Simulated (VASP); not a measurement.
# LiLa3Mg3 in VASP: single point with PBEsol

Aim: the single point of LiLa3Mg3 with PBEsol.

Program: VASP 6.6.1. These are calculated values, not measurements. Logs are shortened: lines on timing, memory, paths and dates and some standing lists are left out, and cuts for length are marked.

### 1 The cell of the first run

The cell holds a slab with vacuum, 7 atoms: a = 3.906 Å, b = 5.523 Å, c = 24.523 Å, α = 90.00°, β = 90.00°, γ = 90.00°.

### 2 Single point, PBEsol

The input, INCAR:

```
SYSTEM = LiLa3Mg3
ALGO = Normal ; DIPOL = 0.5 0.5 0.488
EDIFF = 1E-7 ; ENCUT = 520
GGA = PS ; IDIPOL = 3
ISIF = 2 ; ISMEAR = 0
LASPH = .True. ; LCHARG = .False.
LDIPOL = .True. ; LREAL = .False.
LWAVE = .False. ; NBANDS = 30
NELM = 80 ; PREC = Accurate
SIGMA = 0.1
```

The input, KPOINTS:

```
k-points
0
Gamma
  7 5 1
  0 0 0
```

The input, POSCAR:

```
LiLa3Mg3
1.0
    3.9055988391      0.0000000000      0.0000000000
    0.0000000000      5.5233508475      0.0000000000
    0.0000000000      0.0000000000     24.5233508475
La Mg Li
3 3 1
Direct
    0.0000000000      0.5000000000      0.3466084244
    0.0000000000      0.0000000000      0.4570439879
    0.0000000000      0.5000000000      0.5638288370
    0.5000000000      0.0000000000      0.3466084244
    0.5000000000      0.5000000000      0.4552723352
    0.5000000000      0.0000000000      0.5678825376
    0.7500000000      0.2500000000      0.6764758682
```

Potentials or basis: VASP PAW PBE potentials, release 64 (La, Mg, Li_sv).

The run is started by

```
cat potpaw_PBE.64/La/POTCAR potpaw_PBE.64/Mg/POTCAR potpaw_PBE.64/Li_sv/POTCAR > POTCAR
mpirun -np 1 vasp_std > vasp.out
```

OUTCAR:

```text
SYSTEM = LiLa3Mg3
   EDIFF = 1E-7
   ENCUT = 520
   GGA = PS
   ISIF = 2
   ISMEAR = 0
   LASPH = .True.
   LREAL = .False.
   NELM = 80
   PREC = Accurate

 ion  position               nearest neighbor table
   1  0.000  0.500  0.347-   5 3.30   5 3.30   4 3.38   4 3.38   4 3.38   4 3.38
   2  0.000  0.000  0.457-   4 3.34   4 3.34   6 3.35   6 3.35   5 3.38   5 3.38   5 3.38   5 3.38

   3  0.000  0.500  0.564-   5 3.30   5 3.30   6 3.38   6 3.38   6 3.38   6 3.38
   4  0.500  0.000  0.347-   2 3.34   2 3.34   1 3.38   1 3.38   1 3.38   1 3.38
   5  0.500  0.500  0.455-   3 3.30   3 3.30   1 3.30   1 3.30   2 3.38   2 3.38   2 3.38   2 3.38

   6  0.500  0.000  0.568-   2 3.35   2 3.35   3 3.38   3 3.38   3 3.38   3 3.38
   7  0.750  0.250  0.676-

  LATTYP: Found a simple orthorhombic cell.
 ALAT       =     3.9055988391
 B/A-ratio  =     1.4142135624
 C/A-ratio  =     6.2790245127

  Lattice vectors:

 A1 = (   3.9055988391,   0.0000000000,   0.0000000000)
 A2 = (   0.0000000000,   5.5233508475,   0.0000000000)
 A3 = (   0.0000000000,   0.0000000000,  24.5233508475)

Analysis of symmetry for initial positions (statically):
=====================================================================
 Subroutine PRICEL returns:
 Original cell was already a primitive cell.

 Routine SETGRP: Setting up the symmetry group for a
 simple orthorhombic supercell.

 Subroutine GETGRP returns: Found  1 space group operations
 (whereof  1 operations were pure point group operations)
 out of a pool of  8 trial point group operations.

The static configuration has the point symmetry C_1 .

Analysis of symmetry for dynamics (positions and initial velocities):
=====================================================================
 Subroutine PRICEL returns:
 Original cell was already a primitive cell.

 Routine SETGRP: Setting up the symmetry group for a
 simple orthorhombic supercell.

 Subroutine GETGRP returns: Found  1 space group operations
 (whereof  1 operations were pure point group operations)
 out of a pool of  8 trial point group operations.

The dynamic configuration has the point symmetry C_1 .

 Subroutine INISYM returns: Found  1 space group operations
 (whereof  1 operations are pure point group operations),
 and found     1 'primitive' translations

[... 104 lines left out ...]
   ISYM   =      2    0-nonsym 1-usesym 2-fastsym
   POTIM  = 0.5000    time-step for ionic-motion
   TEBEG  =    0.0;   TEEND  =   0.0 temperature during run
   PSTRESS=    0.0 pullay stress
   NELECT =      42.0000    total number of electrons
   NUPDOWN=      -1.0000    fix difference up-down
   EMIN   =  10.00;   EMAX   =-10.00  energy-range for DOS
   EFERMI =   0.00;   METHOD = LEGACY
   ISMEAR =     0;   SIGMA  =   0.10  broadening in eV -4-tet -1-fermi 0-gaus
   EFERMI_NEDOS =   21; number of points for ismear=-14 and -15
   IALGO  =     38    algorithm
   IMIX   =      4    mixing-type and parameters
     AMIX     =   0.40;   BMIX     =  1.00
     AMIX_MAG =   1.60;   BMIX_MAG =  1.00
  volume/ion in A,a.u.               =      75.57       510.00
  Fermi-wavevector in a.u.,A,eV,Ry     =   0.703614  1.329638  6.735875  0.495073
  Thomas-Fermi vector in A             =   1.788633
   LORBIT       =      0    0 simple, 1 ext, 2 COOP (PROOUT), +10 PAW based schemes
   GGA     = PS    functional components
   LHFCALC =     F    Hartree Fock is set to
   AEXX    =    0.0000 exact exchange contribution
   IVDW    =     0    specifies the selected vdW correction
   LEPSILON=     F    determine dielectric tensor
   LRPA    =     F    only Hartree local field effects (RPA)
 non-spin polarized calculation
 Gauss-broadening in eV      SIGMA  =   0.10
  energy-cutoff  :      520.00
  volume of cell :      529.02
 maximum number of plane-waves:     14271
 NGX is ok and might be reduce to    30
   NGX = 15   NGY = 21   NGZ = 91

 dipolmoment           0.000000      0.000000      0.065826 electrons x Angstroem

 number of electron      41.9999996 magnetization

 dipolmoment           0.000000      0.000000     -0.066638 electrons x Angstroem

 Free energy of the ion-electron system (eV)
  ---------------------------------------------------
  ext. energy  EPLUGINS =         0.00000000
  ---------------------------------------------------
  free energy    TOTEN  =       -21.23082512 eV

  energy without entropy =      -21.21244607  energy(sigma->0) =      -21.22163560

 E-fermi :   0.2003     XC(G=0):  -4.2548

 val. band max:        0.1609276552   @ k =   0.0000   0.4000   0.0000
 cond. band min:       0.2442779001   @ k =   0.0000   0.4000   0.0000
 fundamental gap:      0.0833502449
 Fermi energy:         0.2002821984

 k-point     1 :       0.0000    0.0000    0.0000
  band No.  band energies     occupation
      1     -47.1635      2.00000
      2     -33.0272      2.00000
      3     -32.8257      2.00000
      4     -32.4892      2.00000
      5     -16.8123      2.00000
      6     -16.7484      2.00000
[... 583 lines left out ...]
     29       1.5663      0.00000
     30       1.6259      0.00000

------------------------ aborting loop because EDIFF is reached ----------------------------------------

 vacuum level on the upper side and lower side of the slab       (xc-potential included)        -0.395         0.195

  FORCE on cell =-STRESS in cart. coord.  units (eV):
  Direction    XX          YY          ZZ          XY          YZ          ZX
  --------------------------------------------------------------------------------------
  -------------------------------------------------------------------------------------
  Total       -1.9160947     -0.5947472      0.2312815      0.3615500     -0.5181653     -0.2194789
  in kB       -5.8030655     -1.8012455      0.7004567      1.0949869     -1.5693104     -0.6647118
  external PRESSURE =      -2.3012848 kB  Pullay stress =       0.0000000 kB

 VOLUME and BASIS-vectors are now :
 -----------------------------------------------------------------------------
  energy-cutoff  :      520.00
  volume of cell :      529.02
      direct lattice vectors                 reciprocal lattice vectors
     3.905598839  0.000000000  0.000000000     0.256042682  0.000000000  0.000000000
     0.000000000  5.523350847  0.000000000     0.000000000  0.181049516  0.000000000
     0.000000000  0.000000000 24.523350848     0.000000000  0.000000000  0.040777462

 POSITION                                       TOTAL-FORCE (eV/Angst)
 -----------------------------------------------------------------------------------
      0.00000      2.76168      8.50000        -0.001939      0.003788     -0.054147
      0.00000      0.00000     11.20825        -0.003427     -0.019259      0.065511
      0.00000      2.76168     13.82697         0.171503      0.052886     -0.141311
      1.95280      0.00000      8.50000        -0.000691      0.001209     -0.012489
      1.95280      2.76168     11.16480        -0.009655     -0.002593     -0.017700
      1.95280      0.00000     13.92638        -0.060892      0.168748      0.153722
      2.92920      1.38084     16.58946        -0.094900     -0.204777      0.006415
 -----------------------------------------------------------------------------------
    total drift:                                0.000014      0.000031      0.001159

  FREE ENERGIE OF THE ION-ELECTRON SYSTEM (eV)
  ---------------------------------------------------
  free  energy   TOTEN  =       -21.2308251209 eV

  energy  without entropy=      -21.2124460704  energy(sigma->0) =      -21.22163560

 vacuum level on the upper side and lower side of the slab         2.765         3.365
```

stdout:

```text
POSCAR found type information on POSCAR LaMgLi
 POSCAR found :  3 types and       7 ions
 scaLAPACK will be used
 -----------------------------------------------------------------------------
|                                                                             |
|                                                                             |
|     You enforced a specific xc type in the INCAR file but a different       |
|     I HOPE YOU KNOW WHAT YOU ARE DOING!                                     |
|                                                                             |
 -----------------------------------------------------------------------------

 LDA part: xc-table for (Slater+PW92), standard interpolation
 POSCAR, INCAR and KPOINTS ok, starting setup
 FFT: planning ... GRIDC
 FFT: planning ... GRID_SOFT
 FFT: planning ... GRID
 WAVECAR not read
 entering main loop
```

It took 9 min on 1 thread of Intel Xeon 6975P-C (Granite Rapids), shared host; peak memory 0.7 GiB.

What came out:

| Item | Value |
| --- | --- |
| Free energy | -21.2308 eV |
| Largest force | 0.236 eV/Å |
| Band gap on the k mesh | zero (bands 21 and 22 overlap by 0.47 eV) |

Forces on the atoms (eV/Å):
```
La  -0.002  0.004 -0.054
La  -0.003 -0.019  0.066
La   0.172  0.053 -0.141
Mg  -0.001  0.001 -0.012
Mg  -0.010 -0.003 -0.018
Mg  -0.061  0.169  0.154
Li  -0.095 -0.205  0.006
```

Caveat: the cutoff is under 1.25 times the usual one of these potentials, so pressure, stress and relaxed cells hold a basis-set (Pulay) error; the PAW data sets were made with another functional, which shifts forces and pressure a little; spin-orbit coupling is left out, which moves the levels of the heavy elements.
